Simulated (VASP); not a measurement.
Output of a VASP run:

OSZICAR:
```
       N       E                     dE             d eps       ncg     rms          rms(c)
DAV:   1     0.375968831247E+03    0.37597E+03   -0.26587E+04   868   0.997E+02
DAV:   2    -0.448296790030E+01   -0.38045E+03   -0.37345E+03   978   0.297E+02
DAV:   3    -0.259036499103E+02   -0.21421E+02   -0.21331E+02  1013   0.702E+01
DAV:   4    -0.261808011123E+02   -0.27715E+00   -0.27676E+00   981   0.788E+00
DAV:   5    -0.261859822202E+02   -0.51811E-02   -0.51800E-02   996   0.105E+00    0.177E+01
DAV:   6    -0.238658047361E+02    0.23202E+01   -0.53937E+00  1058   0.174E+01    0.136E+01
DAV:   7    -0.238553718772E+02    0.10433E-01   -0.27365E+00  1000   0.748E+00    0.412E+00
DAV:   8    -0.237950917570E+02    0.60280E-01   -0.58789E-01   955   0.527E+00    0.113E+00
DAV:   9    -0.237948403665E+02    0.25139E-03   -0.60458E-02   984   0.227E+00    0.357E-01
DAV:  10    -0.237945718062E+02    0.26856E-03   -0.40838E-03  1003   0.585E-01    0.190E-01
DAV:  11    -0.237949226687E+02   -0.35086E-03   -0.96252E-04   960   0.172E-01    0.687E-02
DAV:  12    -0.237949598850E+02   -0.37216E-04   -0.24956E-04   983   0.135E-01    0.350E-02
DAV:  13    -0.237949686217E+02   -0.87367E-05   -0.38540E-05   916   0.511E-02    0.128E-02
DAV:  14    -0.237949725530E+02   -0.39313E-05   -0.84359E-06   807   0.163E-02    0.504E-03
DAV:  15    -0.237949724403E+02    0.11271E-06   -0.58289E-07   693   0.504E-03
   1 F= -.23794972E+02 E0= -.23793372E+02  d E =-.320120E-02
```

**OUTCAR**
```
------------------------ aborting loop because EDIFF is reached ----------------------------------------
  FORCE on cell =-STRESS in cart. coord.  units (eV):
  Direction    XX          YY          ZZ          XY          YZ          ZX
  --------------------------------------------------------------------------------------
  Total        3.0942137      2.9284095      7.3776470      1.3981117      0.6666155     -0.3132900
  in kB       24.6654426     23.3437383     58.8107174     11.1450103      5.3139078     -2.4973825
  external PRESSURE =      35.6066328 kB  Pullay stress =       0.0000000 kB
  volume of cell :      200.99
      direct lattice vectors                 reciprocal lattice vectors
     4.138715000  0.000000000  0.000000000     0.241620890  0.139499893  0.000000000
    -2.069358000  3.584233000  0.000000000     0.000000000  0.278999719  0.000000000
     0.000000000  0.000000000 13.549093000     0.000000000  0.000000000  0.073805678
  FREE ENERGIE OF THE ION-ELECTRON SYSTEM (eV)
  ---------------------------------------------------
  free  energy   TOTEN  =       -23.7949724403 eV

  energy  without entropy=      -23.7917712417  energy(sigma->0) =      -23.79337184
```
(Selected blocks of OUTCAR.)

**POSCAR**
```
CdS
1
    4.1387150000     0.0000000000     0.0000000000
   -2.0693580000     3.5842330000     0.0000000000
    0.0000000000     0.0000000000    13.5490930000
Cd S
4 4
Direct
  0.0023260000  -0.0002220000  -0.0125240000
 -0.0002910000   0.0128800000   0.5043960000
  0.6482790000   0.3536630000   0.7526810000
  0.3429620000   0.6533940000   0.2438990000
 -0.0094360000  -0.0304490000   0.8164100000
  0.0012920000   0.0047760000   0.3092050000
  0.6405500000   0.2996810000   0.5676550000
  0.3743190000   0.7062780000   0.0695390000
```

Problem. Reconstruct the remaining input files.

Solution. One answer among several that fit: the input of the run itself, PBE GGA, plane waves, VASP's PBE PAW potentials (set 64).

**INCAR**
```
ALGO  =  Normal
EDIFF  =  1E-6
ENCUT  =  300
GGA  =  PE
ISIF  =  2
ISMEAR  =  -1
LASPH  =  .TRUE.
LCHARG  =  .FALSE.
LMAXMIX  =  4
LREAL  =  .FALSE.
LWAVE  =  .FALSE.
NELM  =  100
PREC  =  Accurate
SIGMA  =  0.1
SYSTEM  =  CdS
```

### KPOINTS
```
Automatic mesh
0
Gamma
4 4 1
0 0 0
```

POTCAR, in this order: Cd S (PBE.64 set). Program: vasp_std.

At this cut-off the stress carries a Pulay error, which pulls relaxed volumes low.

The structure was generated: CdS was put into an ordered model structure, which need not be its known phase. The cell was not relaxed at this level. The k-mesh is coarse (spacing up to 0.46 per Å, 2π included), so the numbers may not be converged in it.
